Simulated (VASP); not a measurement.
# GePd2 (Fm-3m) in VASP: further runs

The runs below take GePd2 through relaxation of cell and atoms, single point, with PBE.

Everything below comes from runs of VASP 6.6.1. Logs are shortened: lines on timing, memory, paths and dates and some standing lists are left out, and cuts for length are marked.

## (1) The cell of the first run

The structure is cubic, space group Fm-3m (No. 225). The conventional cell has a = 5.473 Å, b = 5.473 Å, c = 5.473 Å, α = 90.00°, β = 90.00°, γ = 90.00°. Ge (site symmetry m-3m) has 8 Pd at 2.37 Å within 3.1 Å. Pd (site symmetry -43m) has 4 Ge at 2.37 Å and 6 Pd at 2.74 Å within 3.1 Å.

The cell was generated, and may not be a known phase.

## (2) Relaxation of cell and atoms, PBE

The input, INCAR:

```
  PREC = Accurate
  ENCUT = 500
  EDIFF = 1E-7
  ISMEAR = 0
  SIGMA = 0.1
  LREAL = False
  LASPH = True
  NELM = 120
  ALGO = Normal
  ISIF = 3
  LWAVE = False
  LCHARG = False
  GGA = PE
  IBRION = 2
  NSW = 90
  EDIFFG = -0.04
  GGA_COMPAT = False
  NELMIN = 4
```

The input, KPOINTS:

```
Automatic mesh
0
Gamma
  6 6 6
```

The input, POSCAR:

```
GePd2
1.0
    0.0000000000      2.7365239300      2.7365239300
    2.7365239300      0.0000000000      2.7365239300
    2.7365239300      2.7365239300      0.0000000000
Ge Pd
1 2
Direct
    0.0000000000      0.0000000000      0.0000000000
    0.2500000000      0.2500000000      0.2500000000
    0.7500000000      0.7500000000      0.7500000000
```

Potentials or basis: VASP PAW PBE potentials, release 64 (Ge_d, Pd).

The run is started by

```
$ cat potpaw_PBE.64/Ge_d/POTCAR potpaw_PBE.64/Pd/POTCAR > POTCAR
$ mpirun -np 1 vasp_std > vasp.out
```

OUTCAR:

```text
PREC = Accurate
   ENCUT = 500
   EDIFF = 1E-7
   ISMEAR = 0
   LREAL = False
   LASPH = True
   NELM = 120
   ISIF = 3
   GGA = PE
   IBRION = 2
   NSW = 90
   EDIFFG = -0.04
   NELMIN = 4

 ion  position               nearest neighbor table
   1  0.000  0.000  0.000-   3 2.37   3 2.37   3 2.37   2 2.37   3 2.37   2 2.37   2 2.37   2 2.37

   2  0.250  0.250  0.250-   1 2.37   1 2.37   1 2.37   1 2.37   3 2.74   3 2.74   3 2.74   3 2.74
                             3 2.74   3 2.74
   3  0.750  0.750  0.750-   1 2.37   1 2.37   1 2.37   1 2.37   2 2.74   2 2.74   2 2.74   2 2.74
                             2 2.74   2 2.74

  LATTYP: Found a face centered cubic cell.
 ALAT       =     5.4730478600

  Lattice vectors:

 A1 = (   0.0000000000,   2.7365239300,   2.7365239300)
 A2 = (   2.7365239300,   0.0000000000,   2.7365239300)
 A3 = (   2.7365239300,   2.7365239300,   0.0000000000)

Analysis of symmetry for initial positions (statically):
=====================================================================
 Subroutine PRICEL returns:
 Original cell was already a primitive cell.

 Routine SETGRP: Setting up the symmetry group for a
 face centered cubic supercell.

 Subroutine GETGRP returns: Found 48 space group operations
 (whereof 48 operations were pure point group operations)
 out of a pool of 48 trial point group operations.

The static configuration has the point symmetry O_h .

Analysis of symmetry for dynamics (positions and initial velocities):
=====================================================================
 Subroutine PRICEL returns:
 Original cell was already a primitive cell.

 Routine SETGRP: Setting up the symmetry group for a
 face centered cubic supercell.

 Subroutine GETGRP returns: Found 48 space group operations
 (whereof 48 operations were pure point group operations)
 out of a pool of 48 trial point group operations.

The dynamic configuration has the point symmetry O_h .

 Subroutine INISYM returns: Found 48 space group operations
 (whereof 48 operations are pure point group operations),
 and found     1 'primitive' translations

----------------------------------------------------------------------------------------

                                     Primitive cell

  volume of cell :      40.9853

  direct lattice vectors                    reciprocal lattice vectors
     0.000000000  2.736523930  2.736523930    -0.182713549  0.182713549  0.182713549
     2.736523930  0.000000000  2.736523930     0.182713549 -0.182713549  0.182713549
     2.736523930  2.736523930  0.000000000     0.182713549  0.182713549 -0.182713549

  length of vectors
     3.870029256  3.870029256  3.870029256     0.316469151  0.316469151  0.316469151

  position of ions in fractional coordinates (direct lattice)
     0.000000000  0.000000000  0.000000000
     0.250000000  0.250000000  0.250000000
     0.750000000  0.750000000  0.750000000

  ion indices of the primitive-cell ions
   primitive index   ion index
                 1           1
                 2           2
                 3           3

----------------------------------------------------------------------------------------

 KPOINTS: Automatic mesh

Automatic generation of k-mesh.
 Grid dimensions read from file:
 generate k-points for:    6    6    6

 Generating k-lattice:

  Cartesian coordinates                     Fractional coordinates (reciprocal lattice)
    -0.030452258  0.030452258  0.030452258     0.166666667  0.000000000  0.000000000
     0.030452258 -0.030452258  0.030452258     0.000000000  0.166666667  0.000000000
     0.030452258  0.030452258 -0.030452258     0.000000000  0.000000000  0.166666667

  Length of vectors
     0.052744858  0.052744858  0.052744858

  Shift w.r.t. Gamma in fractional coordinates (k-lattice)
     0.000000000  0.000000000  0.000000000

 Subroutine IBZKPT returns following result:
 ===========================================

 Found     16 irreducible k-points:

 Following reciprocal coordinates:
            Coordinates               Weight
  0.000000  0.000000  0.000000      1.000000
  0.166667  0.000000  0.000000      8.000000
  0.333333  0.000000  0.000000      8.000000
  0.500000  0.000000  0.000000      4.000000
  0.166667  0.166667  0.000000      6.000000
  0.333333  0.166667  0.000000     24.000000
[... 8 lines left out ...]
 -0.333333  0.333333  0.166667     24.000000
 -0.333333  0.500000  0.166667     12.000000
   k-points           NKPTS =     16   k-points in BZ     NKDIM =     16   number of bands    NBANDS=     21
   number of dos      NEDOS =    301   number of ions     NIONS =      3
   total plane-waves  NPLWV =  21952
   dimension x,y,z NGX =    28 NGY =   28 NGZ =   28
   dimension x,y,z NGXF=    56 NGYF=   56 NGZF=   56
   ions per type =               1   2
   NGX,Y,Z   is equivalent  to a cutoff of  12.03, 12.03, 12.03 a.u.
   NGXF,Y,Z  is equivalent  to a cutoff of  24.06, 24.06, 24.06 a.u.
 SYSTEM =  unknown system
   PREC   = accura    normal or accurate (medium, high low for compatibility)
   ISTART =      0    job   : 0-new  1-cont  2-samecut
   ICHARG =      2    charge: 1-file 2-atom 10-const
   ISPIN  =      1    spin polarized calculation?
   LNONCOLLINEAR =      F non collinear calculations
   LSORBIT =      F    spin-orbit coupling
   LASPH  =      T    aspherical Exc in radial PAW
   ENCUT  =  500.0 eV  36.75 Ry    6.06 a.u.   7.06  7.06  7.06*2*pi/ulx,y,z
   NELM   =    120;   NELMIN=  4; NELMDL= -5     # of ELM steps
   EDIFF  = 0.1E-06   stopping-criterion for ELM
   LREAL  =      F    real-space projection
   EDIFFG = -.4E-01   stopping-criterion for IOM
   NSW    =     90    number of steps for IOM
   IBRION =      2    ionic relax: 0-MD 1-quasi-New 2-CG
   NFREE  =      1    steps in history (QN), initial steepest desc. (CG)
   ISIF   =      3    stress and relaxation
   ISYM   =      2    0-nonsym 1-usesym 2-fastsym
   POTIM  = 0.5000    time-step for ionic-motion
   TEBEG  =    0.0;   TEEND  =   0.0 temperature during run
   PSTRESS=    0.0 pullay stress
   NELECT =      34.0000    total number of electrons
   NUPDOWN=      -1.0000    fix difference up-down
   EMIN   =  10.00;   EMAX   =-10.00  energy-range for DOS
   EFERMI =   0.00;   METHOD = LEGACY
   ISMEAR =     0;   SIGMA  =   0.10  broadening in eV -4-tet -1-fermi 0-gaus
   EFERMI_NEDOS =   21; number of points for ismear=-14 and -15
   IALGO  =     38    algorithm
   IMIX   =      4    mixing-type and parameters
     AMIX     =   0.40;   BMIX     =  1.00
     AMIX_MAG =   1.60;   BMIX_MAG =  1.00
  volume/ion in A,a.u.               =      13.66        92.19
  Fermi-wavevector in a.u.,A,eV,Ry     =   1.538244  2.906860 32.194031  2.366195
  Thomas-Fermi vector in A             =   2.644640
   LORBIT       =      0    0 simple, 1 ext, 2 COOP (PROOUT), +10 PAW based schemes
   GGA     = PE    functional components
   LHFCALC =     F    Hartree Fock is set to
   AEXX    =    0.0000 exact exchange contribution
   IVDW    =     0    specifies the selected vdW correction
   LEPSILON=     F    determine dielectric tensor
   LRPA    =     F    only Hartree local field effects (RPA)
 conjugate gradient relaxation of ions
 non-spin polarized calculation
 Gauss-broadening in eV      SIGMA  =   0.10
  energy-cutoff  :      500.00
  volume of cell :       40.99
 maximum number of plane-waves:      1056
   NGX = 15   NGY = 15   NGZ = 15

--------------------------------------- Ionic step        1  -------------------------------------------

 number of electron      33.9999989 magnetization

 Free energy of the ion-electron system (eV)
  ---------------------------------------------------
  ext. energy  EPLUGINS =         0.00000000
  ---------------------------------------------------
  free energy    TOTEN  =       -14.98576638 eV

  energy without entropy =      -14.97998749  energy(sigma->0) =      -14.98287694

 E-fermi :  11.9290     XC(G=0): -13.2568

 val. band max:       11.8262741232   @ k =   0.3333   0.1667   0.0000
 cond. band min:      11.9462935767   @ k =  -0.3333   0.3333   0.0000
 fundamental gap:      0.1200194535
 Fermi energy:        11.9289630787

 k-point     1 :       0.0000    0.0000    0.0000
  band No.  band energies     occupation
      1     -13.4572      2.00000
      2     -13.4572      2.00000
      3     -13.4572      2.00000
      4     -13.4168      2.00000
      5     -13.4168      2.00000
      6      -1.0376      2.00000
[... 13 lines left out ...]
     20      17.3659      0.00000
     21      17.5503      0.00000

 k-point     2 :       0.1667    0.0000    0.0000
  band No.  band energies     occupation
      1     -13.4606      2.00000
      2     -13.4581      2.00000
      3     -13.4581      2.00000
      4     -13.4154      2.00000
      5     -13.4154      2.00000
      6      -0.6928      2.00000
[... 13 lines left out ...]
     20      16.4670      0.00000
     21      18.8771      0.00000
[... 450 lines left out ...]
  FORCE on cell =-STRESS in cart. coord.  units (eV):
  Direction    XX          YY          ZZ          XY          YZ          ZX
  --------------------------------------------------------------------------------------
  -------------------------------------------------------------------------------------
  Total       -0.2717443     -0.2717443     -0.2717443     -0.0000000     -0.0000000      0.0000000
  in kB       -8.5222297     -8.5222297     -8.5222297     -0.0000000     -0.0000000      0.0000000
  external PRESSURE =      -8.5222297 kB  Pullay stress =       0.0000000 kB

 VOLUME and BASIS-vectors are now :
 -----------------------------------------------------------------------------
  energy-cutoff  :      500.00
  volume of cell :       51.09
      direct lattice vectors                 reciprocal lattice vectors
    -0.000000000  2.945072050  2.945072050    -0.169775133  0.169775133  0.169775133
     2.945072050 -0.000000000  2.945072050     0.169775133 -0.169775133  0.169775133
     2.945072050  2.945072050  0.000000000     0.169775133  0.169775133 -0.169775133

 POSITION                                       TOTAL-FORCE (eV/Angst)
 -----------------------------------------------------------------------------------
      0.00000      0.00000      0.00000        -0.000000     -0.000000      0.000000
      1.47254      1.47254      1.47254        -0.000000      0.000000     -0.000000
      4.41761      4.41761      4.41761         0.000000     -0.000000      0.000000
 -----------------------------------------------------------------------------------
    total drift:                                0.000000      0.000000      0.000000

  FREE ENERGIE OF THE ION-ELECTRON SYSTEM (eV)
  ---------------------------------------------------
  free  energy   TOTEN  =       -16.2444718343 eV

  energy  without entropy=      -16.2338947856  energy(sigma->0) =      -16.23918331

--------------------------------------- Ionic step        5  -------------------------------------------

 number of electron      34.0000021 magnetization

 Free energy of the ion-electron system (eV)
  ---------------------------------------------------
  ext. energy  EPLUGINS =         0.00000000
  ---------------------------------------------------
  free energy    TOTEN  =       -16.24541925 eV

  energy without entropy =      -16.23497229  energy(sigma->0) =      -16.24019577

 E-fermi :   8.4007     XC(G=0): -11.9848

 val. band max:        8.3737936890   @ k =   0.3333   0.1667   0.0000
 cond. band min:       8.5017032677   @ k =   0.5000   0.3333   0.0000
 fundamental gap:      0.1279095787
 Fermi energy:         8.4007291667

 k-point     1 :       0.0000    0.0000    0.0000
  band No.  band energies     occupation
      1     -16.5091      2.00000
      2     -16.5090      2.00000
      3     -16.5090      2.00000
      4     -16.4835      2.00000
      5     -16.4835      2.00000
      6      -2.6698      2.00000
[... 13 lines left out ...]
     20      12.8828      0.00000
     21      13.6829      0.00000

 k-point     2 :       0.1667    0.0000    0.0000
  band No.  band energies     occupation
      1     -16.5100      2.00000
      2     -16.5091      2.00000
      3     -16.5091      2.00000
      4     -16.4831      2.00000
      5     -16.4831      2.00000
      6      -2.4034      2.00000
[... 13 lines left out ...]
     20      12.2097      0.00000
     21      14.6976      0.00000
[... 339 lines left out ...]
  FORCE on cell =-STRESS in cart. coord.  units (eV):
  Direction    XX          YY          ZZ          XY          YZ          ZX
  --------------------------------------------------------------------------------------
  -------------------------------------------------------------------------------------
  Total       -0.0107181     -0.0107181     -0.0107181     -0.0000000     -0.0000000      0.0000000
  in kB       -0.3382192     -0.3382192     -0.3382192     -0.0000000     -0.0000000      0.0000000
  external PRESSURE =      -0.3382192 kB  Pullay stress =       0.0000000 kB

 VOLUME and BASIS-vectors are now :
 -----------------------------------------------------------------------------
  energy-cutoff  :      500.00
  volume of cell :       50.77
      direct lattice vectors                 reciprocal lattice vectors
    -0.000000000  2.939002368  2.939002368    -0.170125756  0.170125756  0.170125756
     2.939002368 -0.000000000  2.939002368     0.170125756 -0.170125756  0.170125756
     2.939002368  2.939002368  0.000000000     0.170125756  0.170125756 -0.170125756

 POSITION                                       TOTAL-FORCE (eV/Angst)
 -----------------------------------------------------------------------------------
      0.00000      0.00000      0.00000        -0.000000     -0.000000      0.000000
      1.46950      1.46950      1.46950        -0.000000     -0.000000      0.000000
      4.40850      4.40850      4.40850         0.000000      0.000000     -0.000000
 -----------------------------------------------------------------------------------
    total drift:                                0.000000      0.000000      0.000000

  FREE ENERGIE OF THE ION-ELECTRON SYSTEM (eV)
  ---------------------------------------------------
  free  energy   TOTEN  =       -16.2454192453 eV

  energy  without entropy=      -16.2349722901  energy(sigma->0) =      -16.24019577

 reached required accuracy - stopping structural energy minimisation
```

It took 87 s on 1 thread of Intel Xeon 8481C, shared host; peak memory 0.16 GiB.

Results:

- Free energy: -16.2454 eV
- Relaxed volume: 16.92 Å³/atom
- Relaxed cell: a = 4.156 Å, b = 4.156 Å, c = 4.156 Å, α = 60.00°, β = 60.00°, γ = 60.00°
- Space group after relaxing (to 0.1 Å): Fm-3m (No. 225)
- Energy gained by relaxing: 419.9 meV/atom
- Ionic steps: 5
- Pressure after relaxing: 0.0 GPa
- Band gap on the k mesh: zero (bands 17 and 18 overlap by 3.42 eV)

Step by step:
| step | energy change (eV) | largest force (eV/Å) | pressure (GPa) | volume (Å³) |
| --- | --- | --- | --- | --- |
| 1 | 0.0000 | 0.0000 | 51.32 | 40.99 |
| 2 | 0.6884 | 0.0000 | -19.02 | 72.81 |
| 3 | -1.2501 | 0.0000 | -2.77 | 51.83 |
| 4 | -1.2587 | 0.0000 | -0.85 | 51.09 |
| 5 | -1.2597 | 0.0000 | -0.03 | 50.77 |

Final structure:
```xyz
3
Lattice="0.0000 2.9390 2.9390 2.9390 0.0000 2.9390 2.9390 2.9390 0.0000" Properties=species:S:1:pos:R:3 pbc="T T T"
Ge    0.0000    0.0000    0.0000
Pd    1.4695    1.4695    1.4695
Pd    4.4085    4.4085    4.4085
```

Levels at points of the mesh, in eV from the Fermi level:
| k point | band 13 | band 14 | band 15 | band 16 | band 17 | band 18 | band 19 | band 20 | band 21 |
| --- | --- | --- | --- | --- | --- | --- | --- | --- | --- |
| (0.00, 0.00, 0.00) | -2.16 | -2.16 | -1.25 | -1.25 | 2.60 | 4.48 | 4.48 | 4.48 | 5.28 |
| (0.50, 0.00, 0.00) | -3.13 | -3.11 | -3.11 | -3.07 | -2.33 | 3.16 | 3.16 | 3.87 | 6.98 |
| (0.50, 0.50, 0.00) | -2.95 | -2.95 | -2.07 | -1.31 | -0.82 | -0.82 | -0.22 | 4.65 | 4.73 |

Caveat: the volume moved by over 15 % at a fixed basis, so the end points are rough.

## (3) Single point, PBE

The input, INCAR:

```
  PREC = Accurate
  ENCUT = 500
  EDIFF = 1E-6
  ISMEAR = 0
  SIGMA = 0.1
  LREAL = F
  LASPH = T
  NELM = 120
  ALGO = Normal
  ISIF = 2
  LWAVE = F
  LCHARG = F
  GGA = PE
  NBANDS = 24
  GGA_COMPAT = F
```

The input, KPOINTS:

```
regular mesh
0
Gamma
  6 6 6
```

POSCAR is that of step 2.

Potentials or basis: VASP PAW PBE potentials, release 64 (Ge_d, Pd).

The run is started by

```
$ cat potpaw_PBE.64/Ge_d/POTCAR potpaw_PBE.64/Pd/POTCAR > POTCAR
$ mpirun -np 1 vasp_std > vasp.out
```

Wall time 18 s (1 thread of Intel Xeon 8481C, shared host); peak memory 0.16 GiB.

Results (log left out):

- Free energy: -14.9858 eV
- Pressure: 51.3 GPa
- Band gap on the k mesh: zero (bands 17 and 18 overlap by 4.56 eV)

Levels at points of the mesh, in eV from the Fermi level:
```
           k point  band 15  band 16  band 17  band 18  band 19  band 20
(0.00, 0.00, 0.00)    -1.52    -1.52     3.09     5.44     5.44     5.44
(0.50, 0.00, 0.00)    -4.17    -4.08    -3.06     3.88     3.88     5.17
(0.50, 0.50, 0.00)    -2.69    -1.60    -1.47    -1.47    -0.16     5.68
```

Caveat: the cell stands under pressure.

(Part 1 of 2 ends here.)

The gap in the log of VASP goes by the Fermi energy; the results here count the filled bands.